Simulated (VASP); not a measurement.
Calculation: PBE GGA, VASP's PBE PAW potentials (set 64) (plane waves; VASP).

A VASP calculation is set up with these files.

### POSCAR
```
In
1.0
 -1.6016740000   1.6498110000   2.5023430000
  1.6016740000  -1.6498110000   2.5023430000
  1.6016740000   1.6498110000  -2.5023430000
In
1
Cartesian
  0.0000000000   0.0000000000   0.0000000000
```

INCAR:
```
SYSTEM = In
PREC = Accurate
ENCUT = 400
EDIFF = 1E-6
NELM = 100
ALGO = Normal
LREAL = .FALSE.
LASPH = .TRUE.
ISMEAR = 1
SIGMA = 0.1
GGA = PE
LMAXMIX = 4
LWAVE = .FALSE.
LCHARG = .FALSE.
ISIF = 2
```

**KPOINTS**
```
Automatic mesh
0
Gamma
11 11 11
0 0 0
```

POTCAR, in this order: In_d (PBE.64 set). Program: vasp_std.

The resulting files:

OUTCAR:
```
 ion  position               nearest neighbor table
   1  0.000  0.000  0.000-
  LATTYP: Found a body centered orthorhombic cell.
 ALAT       =     3.2033480000
 B/A-ratio  =     1.0300541808
 C/A-ratio  =     1.5623297875
 Subroutine PRICEL returns:
 Original cell was already a primitive cell.
 Subroutine GETGRP returns: Found  8 space group operations
The static configuration has the point symmetry D_2h.
The dynamic configuration has the point symmetry D_2h.
 Subroutine INISYM returns: Found  8 space group operations
 Subroutine IBZKPT returns following result:
 Found    216 irreducible k-points:

 Following reciprocal coordinates:
            Coordinates               Weight
  0.000000  0.000000  0.000000      1.000000
  0.090909  0.000000  0.000000      4.000000
  0.181818  0.000000 -0.000000      4.000000
  0.272727  0.000000 -0.000000      4.000000
  0.363636  0.000000  0.000000      4.000000
  0.454545  0.000000  0.000000      4.000000
  0.000000  0.090909  0.000000      4.000000
  0.090909  0.090909  0.000000      8.000000
...
```

File OSZICAR:
```
       N       E                     dE             d eps       ncg     rms          rms(c)
DAV:   1     0.637452545561E+02    0.63745E+02   -0.56724E+03  4358   0.137E+03
DAV:   2    -0.152706377423E+00   -0.63898E+02   -0.63045E+02  4378   0.263E+02
DAV:   3    -0.252333488012E+01   -0.23706E+01   -0.23545E+01  5042   0.606E+01
DAV:   4    -0.257459485796E+01   -0.51260E-01   -0.51235E-01  5504   0.886E+00
DAV:   5    -0.257662246439E+01   -0.20276E-02   -0.20274E-02  5226   0.143E+00    0.224E+00
DAV:   6    -0.255449177233E+01    0.22131E-01   -0.42985E-02  4972   0.459E+00    0.112E+00
DAV:   7    -0.255019988046E+01    0.42919E-02   -0.13770E-02  5062   0.241E+00    0.252E-01
DAV:   8    -0.254993680623E+01    0.26307E-03   -0.78342E-04  5292   0.558E-01    0.317E-02
DAV:   9    -0.254994250647E+01   -0.57002E-05   -0.13559E-05  5754   0.542E-02    0.133E-02
DAV:  10    -0.254994322532E+01   -0.71885E-06   -0.10597E-06  3144   0.135E-02
   1 F= -.25499432E+01 E0= -.25499371E+01  d E =-.182564E-04
```

### OUTCAR
```
------------------------ aborting loop because EDIFF is reached ----------------------------------------
  FORCE on cell =-STRESS in cart. coord.  units (eV):
  Direction    XX          YY          ZZ          XY          YZ          ZX
  --------------------------------------------------------------------------------------
  Total        0.4164270      0.1511451      0.1975512     -0.0000000      0.0000000      0.0000000
  in kB       25.2251804      9.1556544     11.9667167     -0.0000000      0.0000000      0.0000000
  external PRESSURE =      15.4491838 kB  Pullay stress =       0.0000000 kB
  volume of cell :       26.45
      direct lattice vectors                 reciprocal lattice vectors
    -1.601674000  1.649811000  2.502343000     0.000000000  0.303065018  0.199812736
     1.601674000 -1.649811000  2.502343000     0.312173389  0.000000000  0.199812736
     1.601674000  1.649811000 -2.502343000     0.312173389  0.303065018  0.000000000
 POSITION                                       TOTAL-FORCE (eV/Angst)
 -----------------------------------------------------------------------------------
      0.00000      0.00000      0.00000         0.000000     -0.000000     -0.000000
 -----------------------------------------------------------------------------------
    total drift:                               -0.000000     -0.000000      0.000000
  FREE ENERGIE OF THE ION-ELECTRON SYSTEM (eV)
  ---------------------------------------------------
  free  energy   TOTEN  =        -2.5499432253 eV

  energy  without entropy=       -2.5499249689  energy(sigma->0) =       -2.54993714
```
(Selected blocks of OUTCAR.)

File OUTCAR:
```
 val. band max:        7.4086297439   @ k =   0.2727   0.1818   0.0909

 cond. band min:       7.4307176924   @ k =  -0.1818  -0.4545   0.1818


 Fermi energy:         7.4229773697

 k-point     1 :       0.0000    0.0000    0.0000
  band No.  band energies     occupation
      1      -7.3128      2.00000
      2      -7.2023      2.00000
      3      -7.1661      2.00000
      4      -7.1187      2.00000
      5      -7.0054      2.00000
      6      -2.0704      2.00000
      7      17.4095      0.00000
      8      17.8850      0.00000
      9      18.2862      0.00000
     10      19.1264      0.00000

 k-point     2 :       0.0909    0.0000    0.0000
  band No.  band energies     occupation
      1      -7.3047      2.00000
      2      -7.2023      2.00000
      3      -7.1547      2.00000
      4      -7.1132      2.00000
      5      -7.0094      2.00000
      6      -1.8940      2.00000
      7      15.5327      0.00000
      8      17.2762      0.00000
      9      18.0742      0.00000
     10      19.0368      0.00000

 k-point     3 :       0.1818    0.0000   -0.0000
  band No.  band energies     occupation
      1      -7.2922      2.00000
      2      -7.2112      2.00000
      3      -7.1317      2.00000
      4      -7.0824      2.00000
      5      -7.0122      2.00000
      6      -1.3594      2.00000
      7      12.4966      0.00000
      8      16.4497      0.00000
      9      17.6580      0.00000
     10      18.9848      0.00000

 k-point     4 :       0.2727    0.0000   -0.0000
  band No.  band energies     occupation
      1      -7.2901      2.00000
      2      -7.2343      2.00000
      3      -7.1256      2.00000
      4      -7.0198      2.00000
      5      -6.9911      2.00000
      6      -0.4576      2.00000
      7       9.5801      0.00000
      8      15.6594      0.00000
      9      17.2839      0.00000
     10      18.9132      0.00000

 k-point     5 :       0.3636    0.0000    0.0000
...
```

Unless said otherwise, spin-orbit coupling is left out, though it shifts the bands of the heavy elements here.

The crystal is In in the bct structure, strained to a body-centred orthorhombic cell (Immm). The cell was not relaxed at this level. In is a metal: the small gap between the printed band edges comes from the finite k-mesh. The run is one of a series of settings (KPOINTS 11×11×11 Γ-centred mesh against the base run), some of them coarse on purpose.
